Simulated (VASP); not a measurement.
All values below come from PBEsol GGA, VASP's PBE PAW potentials (set 64) (plane waves; VASP).

VASP input:

KPOINTS:
```
Automatic mesh
0
Gamma
10 10 10
0 0 0
```

### POSCAR
```
Ba
1.0
 -2.4474838059   2.4474838059   2.4474838059
  2.4474838059  -2.4474838059   2.4474838059
  2.4474838059   2.4474838059  -2.4474838059
Ba
1
Cartesian
  0.0000000000   0.0000000000   0.0000000000
```

**INCAR**
```
SYSTEM = Ba
PREC = Accurate; ENCUT = 480; LREAL = .False.
LASPH = .True.
EDIFF = 1E-7; NELM = 100; ALGO = Normal
LMAXMIX = 4
ISMEAR = 1; SIGMA = 0.1
GGA = PS
IBRION = 2; NSW = 40; ISIF = 3
EDIFFG = -0.01; PSTRESS = 300
LWAVE = .False.; LCHARG = .False.
```

POTCAR, in this order: Ba_sv (PBE.64 set). Program: vasp_std.

The resulting files:

OUTCAR:
```
 ion  position               nearest neighbor table
   1  0.000  0.000  0.000-
  LATTYP: Found a body centered cubic cell.
 ALAT       =     4.8949676118
 Subroutine PRICEL returns:
 Original cell was already a primitive cell.
 Subroutine GETGRP returns: Found 48 space group operations
The static configuration has the point symmetry O_h .
The dynamic configuration has the point symmetry O_h .
 Subroutine INISYM returns: Found 48 space group operations
 Subroutine IBZKPT returns following result:
 Found     47 irreducible k-points:

 Following reciprocal coordinates:
            Coordinates               Weight
  0.000000  0.000000  0.000000      1.000000
  0.100000  0.000000  0.000000     12.000000
  0.200000  0.000000  0.000000     12.000000
  0.300000  0.000000  0.000000     12.000000
  0.400000  0.000000  0.000000     12.000000
  0.500000  0.000000  0.000000      6.000000
  0.100000  0.100000  0.000000     24.000000
  0.200000  0.100000 -0.000000     48.000000
  0.300000  0.100000  0.000000     48.000000
  0.400000  0.100000  0.000000     48.000000
  0.200000  0.200000  0.000000     24.000000
  0.300000  0.200000  0.000000     48.000000
  0.400000  0.200000 -0.000000     24.000000
  0.300000  0.300000  0.000000     24.000000
  0.100000  0.100000  0.100000      8.000000
  0.200000  0.100000  0.100000     24.000000
  0.300000  0.100000  0.100000     24.000000
  0.400000  0.100000  0.100000     12.000000
 -0.100000  0.100000  0.100000      6.000000
  0.200000  0.200000  0.100000     24.000000
  0.300000  0.200000  0.100000     48.000000
 -0.200000  0.200000  0.100000     24.000000
  0.300000  0.300000  0.100000      8.000000
 -0.300000  0.300000  0.100000     24.000000
 -0.200000  0.300000  0.100000     24.000000
 -0.400000  0.400000  0.100000     24.000000
 -0.300000  0.400000  0.100000     48.000000
  0.500000  0.500000  0.100000     12.000000
 -0.400000  0.500000  0.100000     48.000000
 -0.300000  0.500000  0.100000     24.000000
 -0.400000 -0.400000  0.100000     24.000000
  0.200000  0.200000  0.200000      8.000000
  0.300000  0.200000  0.200000     12.000000
 -0.200000  0.200000  0.200000      6.000000
 -0.300000  0.300000  0.200000     24.000000
 -0.400000  0.400000  0.200000     24.000000
 -0.300000  0.400000  0.200000     24.000000
  0.500000  0.500000  0.200000     12.000000
 -0.400000  0.500000  0.200000     48.000000
 -0.400000 -0.400000  0.200000      8.000000
   k-points           NKPTS =     47   k-points in BZ     NKDIM =     47   number of bands    NBANDS=      9
   number of dos      NEDOS =    301   number of ions     NIONS =      1
   total plane-waves  NPLWV =  27000
   dimension x,y,z NGX =    30 NGY =   30 NGZ =   30
   dimension x,y,z NGXF=    60 NGYF=   60 NGZF=   60
   ions per type =               1
   PREC   = accura    normal or accurate (medium, high low for compatibility)
   ISTART =      0    job   : 0-new  1-cont  2-samecut
   ICHARG =      2    charge: 1-file 2-atom 10-const
   ISPIN  =      1    spin polarized calculation?
   LNONCOLLINEAR =      F non collinear calculations
   LSORBIT =      F    spin-orbit coupling
   INIWAV =      1    electr: 0-lowe 1-rand  2-diag
   ENCUT  =  480.0 eV  35.28 Ry    5.94 a.u.   7.57  7.57  7.57*2*pi/ulx,y,z
   NELM   =    100;   NELMIN=  2; NELMDL= -5     # of ELM steps
   EDIFF  = 0.1E-06   stopping-criterion for ELM
   LREAL  =      F    real-space projection
   NLSPLINE    = F    spline interpolate recip. space projectors
   LMAXMIX     =    4 max onsite mixed and CHGCAR
   VOSKOWN=      0    Vosko Wilk Nusair interpolation
...
```

### OSZICAR
```
...
DAV:   5     0.749628334152E+02   -0.15041E+01   -0.60518E+00  1198   0.168E+01    0.921E+00
DAV:   6     0.750911364914E+02    0.12830E+00   -0.28235E-01  1072   0.374E+00    0.439E+00
DAV:   7     0.751629209204E+02    0.71784E-01   -0.22475E-01  1236   0.455E+00    0.719E-01
DAV:   8     0.751610001304E+02   -0.19208E-02   -0.44421E-03  1037   0.429E-01    0.417E-01
DAV:   9     0.751615213568E+02    0.52123E-03   -0.60316E-03  1275   0.669E-01    0.154E-01
DAV:  10     0.751617617924E+02    0.24044E-03   -0.60324E-04  1289   0.189E-01    0.337E-02
DAV:  11     0.751617677499E+02    0.59574E-05   -0.11529E-05  1250   0.324E-02    0.739E-03
DAV:  12     0.751617679485E+02    0.19866E-06   -0.31603E-07  1164   0.589E-03    0.358E-03
DAV:  13     0.751617679300E+02   -0.18510E-07   -0.26155E-07  1207   0.500E-03
   2 F= 0.76304640E+02 E0= 0.76304725E+02  d E =0.674710E+02
       N       E                     dE             d eps       ncg     rms          rms(c)
DAV:   1    -0.173395142881E+03   -0.24856E+03   -0.32252E+03  1522   0.251E+02    0.209E+02
DAV:   2    -0.259765413987E+02    0.14742E+03   -0.41947E+02  1204   0.188E+02    0.134E+02
DAV:   3    -0.350124984966E+01    0.22475E+02   -0.71010E+01  1238   0.504E+01    0.637E+01
DAV:   4    -0.214205872343E+01    0.13592E+01   -0.17984E+01  1138   0.298E+01    0.607E+00
DAV:   5    -0.211262295470E+01    0.29436E-01   -0.87995E-01   955   0.828E+00    0.220E+00
DAV:   6    -0.213023190571E+01   -0.17609E-01   -0.57074E-02  1212   0.226E+00    0.453E-01
DAV:   7    -0.213132053230E+01   -0.10886E-02   -0.46271E-03   955   0.491E-01    0.104E-01
DAV:   8    -0.213141823642E+01   -0.97704E-04   -0.13809E-04  1201   0.106E-01    0.130E-02
DAV:   9    -0.213141604215E+01    0.21943E-05   -0.63776E-06  1096   0.240E-02    0.793E-03
DAV:  10    -0.213141567445E+01    0.36770E-06   -0.16719E-06  1263   0.857E-03    0.282E-03
DAV:  11    -0.213141546962E+01    0.20483E-06   -0.11841E-07   551   0.351E-03    0.564E-04
DAV:  12    -0.213141545525E+01    0.14366E-07   -0.16862E-08   501   0.113E-03
   3 F= 0.78772686E+01 E0= 0.78776035E+01  d E =-.956379E+00
       N       E                     dE             d eps       ncg     rms          rms(c)
DAV:   1    -0.249011944409E+01   -0.35870E+00   -0.11784E+01   853   0.282E+01    0.290E+00
DAV:   2    -0.216414613025E+01    0.32597E+00   -0.56555E-01   852   0.709E+00    0.127E+00
DAV:   3    -0.208466773838E+01    0.79478E-01   -0.49348E-01  1237   0.485E+00    0.440E-01
DAV:   4    -0.208596958712E+01   -0.13018E-02   -0.21859E-03   888   0.462E-01    0.365E-01
DAV:   5    -0.209086562629E+01   -0.48960E-02   -0.29965E-03  1155   0.370E-01    0.442E-02
DAV:   6    -0.209086693293E+01   -0.13066E-05   -0.47421E-05   969   0.540E-02    0.367E-02
DAV:   7    -0.209087748461E+01   -0.10552E-04   -0.94285E-06   993   0.425E-02    0.563E-03
DAV:   8    -0.209087842395E+01   -0.93935E-06   -0.76581E-07  1151   0.882E-03    0.266E-03
DAV:   9    -0.209087817233E+01    0.25163E-06   -0.17810E-07   850   0.390E-03    0.483E-04
DAV:  10    -0.209087819056E+01   -0.18232E-07   -0.55560E-09   448   0.631E-04
   4 F= 0.71511634E+01 E0= 0.71516600E+01  d E =-.168248E+01
       N       E                     dE             d eps       ncg     rms          rms(c)
DAV:   1    -0.312757925346E+02   -0.29185E+02   -0.98597E+02   851   0.278E+02    0.368E+01
DAV:   2    -0.657834818030E+01    0.24697E+02   -0.29215E+01   875   0.420E+01    0.127E+01
DAV:   3    -0.260394139684E+00    0.63180E+01   -0.27711E+01  1175   0.380E+01    0.700E+00
DAV:   4    -0.475421447021E+00   -0.21503E+00   -0.33355E-01   967   0.512E+00    0.216E+00
DAV:   5    -0.550842991559E+00   -0.75422E-01   -0.24953E-01  1166   0.351E+00    0.572E-01
DAV:   6    -0.552777262979E+00   -0.19343E-02   -0.27490E-03   873   0.420E-01    0.572E-01
DAV:   7    -0.552329842207E+00    0.44742E-03   -0.39747E-03  1009   0.707E-01    0.242E-01
DAV:   8    -0.554738020767E+00   -0.24082E-02   -0.22632E-03  1296   0.487E-01    0.774E-02
DAV:   9    -0.554768120025E+00   -0.30099E-04   -0.39751E-05   976   0.501E-02    0.427E-02
DAV:  10    -0.554885467517E+00   -0.11735E-03   -0.54814E-05   923   0.783E-02    0.110E-02
DAV:  11    -0.554886558862E+00   -0.10913E-05   -0.33570E-06  1152   0.145E-02    0.714E-03
DAV:  12    -0.554885682947E+00    0.87591E-06   -0.10784E-06   912   0.119E-02    0.332E-03
DAV:  13    -0.554886015691E+00   -0.33274E-06   -0.65347E-08   523   0.260E-03    0.124E-03
DAV:  14    -0.554886103315E+00   -0.87624E-07   -0.14908E-08   436   0.144E-03
   5 F= 0.41665352E+01 E0= 0.41665959E+01  d E =-.466711E+01
       N       E                     dE             d eps       ncg     rms          rms(c)
DAV:   1    -0.488752065920E+00    0.66134E-01   -0.65466E-01   855   0.678E+00    0.123E+00
DAV:   2    -0.468265133633E+00    0.20487E-01   -0.33174E-02   880   0.171E+00    0.473E-01
DAV:   3    -0.462424077188E+00    0.58411E-02   -0.24221E-02  1088   0.116E+00    0.161E-01
DAV:   4    -0.462620466645E+00   -0.19639E-03   -0.35022E-04   882   0.170E-01    0.602E-02
DAV:   5    -0.462744408110E+00   -0.12394E-03   -0.14152E-04  1260   0.749E-02    0.205E-02
DAV:   6    -0.462749873023E+00   -0.54649E-05   -0.12343E-06   961   0.125E-02    0.137E-02
DAV:   7    -0.462753086698E+00   -0.32137E-05   -0.22256E-06   919   0.205E-02    0.156E-03
DAV:   8    -0.462753252829E+00   -0.16613E-06   -0.39216E-08   538   0.220E-03    0.794E-04
DAV:   9    -0.462753269112E+00   -0.16283E-07   -0.89682E-09   426   0.899E-04
   6 F= 0.41672231E+01 E0= 0.41676490E+01  d E =-.466642E+01
       N       E                     dE             d eps       ncg     rms          rms(c)
DAV:   1    -0.531252186529E+00   -0.68499E-01   -0.25517E-01   855   0.422E+00    0.798E-01
DAV:   2    -0.523006559315E+00    0.82456E-02   -0.13622E-02   873   0.111E+00    0.304E-01
DAV:   3    -0.520675043728E+00    0.23315E-02   -0.96498E-03  1055   0.734E-01    0.107E-01
DAV:   4    -0.520761034277E+00   -0.85991E-04   -0.13934E-04   864   0.112E-01    0.485E-02
DAV:   5    -0.520826100731E+00   -0.65066E-04   -0.66873E-05  1238   0.543E-02    0.156E-02
DAV:   6    -0.520826921176E+00   -0.82044E-06   -0.23061E-06   953   0.189E-02    0.299E-03
DAV:   7    -0.520827003481E+00   -0.82305E-07   -0.33799E-07   901   0.548E-03
   7 F= 0.41665302E+01 E0= 0.41668500E+01  d E =-.692856E-03
       N       E                     dE             d eps       ncg     rms          rms(c)
DAV:   1    -0.550624256227E+00   -0.29797E-01   -0.57707E-02   847   0.201E+00    0.371E-01
DAV:   2    -0.548787159580E+00    0.18371E-02   -0.30581E-03   879   0.527E-01    0.141E-01
DAV:   3    -0.548269835093E+00    0.51732E-03   -0.21657E-03  1054   0.347E-01    0.496E-02
DAV:   4    -0.548287309676E+00   -0.17475E-04   -0.31480E-05   864   0.528E-02    0.219E-02
DAV:   5    -0.548298892365E+00   -0.11583E-04   -0.14954E-05  1239   0.250E-02    0.687E-03
DAV:   6    -0.548298661073E+00    0.23129E-06   -0.43148E-07   939   0.794E-03    0.154E-03
DAV:   7    -0.548298678502E+00   -0.17429E-07   -0.71269E-08   450   0.281E-03
   8 F= 0.41665046E+01 E0= 0.41666224E+01  d E =-.718456E-03
       N       E                     dE             d eps       ncg     rms          rms(c)
DAV:   1    -0.537230279824E+00    0.11068E-01   -0.10145E-02   855   0.852E-01    0.156E-01
DAV:   2    -0.536904994022E+00    0.32529E-03   -0.53042E-04   872   0.222E-01    0.583E-02
DAV:   3    -0.536815108399E+00    0.89886E-04   -0.37155E-04  1062   0.144E-01    0.210E-02
DAV:   4    -0.536819977536E+00   -0.48691E-05   -0.52878E-06   872   0.217E-02    0.936E-03
DAV:   5    -0.536824276817E+00   -0.42993E-05   -0.27991E-06  1213   0.111E-02    0.286E-03
DAV:   6    -0.536824731287E+00   -0.45447E-06   -0.10593E-07   587   0.419E-03    0.552E-04
DAV:   7    -0.536824640485E+00    0.90802E-07   -0.93761E-09   434   0.802E-04
   9 F= 0.41664879E+01 E0= 0.41666986E+01  d E =-.735212E-03
```

OUTCAR:
```
------------------------ aborting loop because EDIFF is reached ----------------------------------------
  FORCE on cell =-STRESS in cart. coord.  units (eV):
  Direction    XX          YY          ZZ          XY          YZ          ZX
  --------------------------------------------------------------------------------------
  Total        4.7046770      4.7046770      4.7046770      0.0000000     -0.0000000     -0.0000000
  in kB      300.0870312    300.0870312    300.0870312      0.0000000     -0.0000000     -0.0000000
  external PRESSURE =       0.0870312 kB  Pullay stress =     300.0000000 kB
  volume of cell :       25.12
      direct lattice vectors                 reciprocal lattice vectors
    -1.844920786  1.844920786  1.844920786     0.000000000  0.271014346  0.271014346
     1.844920786 -1.844920786  1.844920786     0.271014346  0.000000000  0.271014346
     1.844920786  1.844920786 -1.844920786     0.271014346  0.271014346  0.000000000
 POSITION                                       TOTAL-FORCE (eV/Angst)
 -----------------------------------------------------------------------------------
     -0.00000      0.00000      0.00000        -0.000000     -0.000000      0.000000
 -----------------------------------------------------------------------------------
    total drift:                               -0.000000     -0.000000      0.000000
  FREE ENERGIE OF THE ION-ELECTRON SYSTEM (eV)
  ---------------------------------------------------
  free  energy   TOTEN  =        -0.5368246405 eV

  energy  without entropy=       -0.5361924530  energy(sigma->0) =       -0.53661391
  enthalpy is  TOTEN    =         4.1664878605 eV   P V=        4.7033125010

 reached required accuracy - stopping structural energy minimisation
```
(Selected blocks of OUTCAR.)

CONTCAR:
```
Ba
   1.00000000000000
    -1.8449207860379595    1.8449207860379595    1.8449207860379595
     1.8449207860379595   -1.8449207860379595    1.8449207860379595
     1.8449207860379595    1.8449207860379595   -1.8449207860379595
  Ba
     1
Direct
     0.0000000000000000    0.0000000000000000    0.0000000000000000
```

OUTCAR:
```
 val. band max:        6.4047224682   @ k =  -0.3000   0.5000   0.1000

 cond. band min:       6.4987163116   @ k =   0.1000   0.1000   0.0000


 Fermi energy:         6.4986028988

 k-point     1 :       0.0000    0.0000    0.0000
  band No.  band energies     occupation
      1     -23.0160      2.00000
      2      -5.0579      2.00000
      3      -5.0579      2.00000
      4      -5.0579      2.00000
      5       5.2096      2.00000
      6       8.8052      0.00000
      7       8.8052      0.00000
      8       8.8052      0.00000
      9      12.0240      0.00000

 k-point     2 :       0.1000    0.0000    0.0000
  band No.  band energies     occupation
      1     -22.9120      2.00000
      2      -5.6860      2.00000
      3      -5.2358      2.00000
      4      -5.0765      2.00000
      5       5.8036      2.00000
      6       8.3518     -0.00000
      7       8.6722      0.00000
      8       9.4089      0.00000
      9      11.2467      0.00000

 k-point     3 :       0.2000    0.0000    0.0000
  band No.  band energies     occupation
      1     -22.6248      2.00000
      2      -7.0910      2.00000
      3      -5.6620      2.00000
      4      -5.1262      2.00000
      5       6.1329      2.00000
      6       7.4474     -0.00000
      7       9.0094      0.00000
      8      11.1040      0.00000
      9      11.7722      0.00000

 k-point     4 :       0.3000    0.0000    0.0000
  band No.  band energies     occupation
      1     -22.2342      2.00000
      2      -8.5691      2.00000
      3      -6.1273      2.00000
      4      -5.1898      2.00000
      5       5.2308      2.00000
      6       6.6181     -0.07064
      7      10.5543      0.00000
      8      12.1299      0.00000
      9      12.6511      0.00000

 k-point     5 :       0.4000    0.0000    0.0000
  band No.  band energies     occupation
      1     -21.8814      2.00000
      2      -9.6602      2.00000
      3      -6.4655      2.00000
...
```

Energy and stress use the plane-wave basis of the starting cell. Unless said otherwise, spin-orbit coupling is left out, though it shifts the bands of the heavy elements here.

The compound is Ba in the bcc structure. This run relaxes it under an external pressure of 30 GPa. Real barium leaves bcc for other structures well below this pressure, so the compressed bcc cell is hypothetical. Symmetry was kept, so distortions that lower it aren't found.
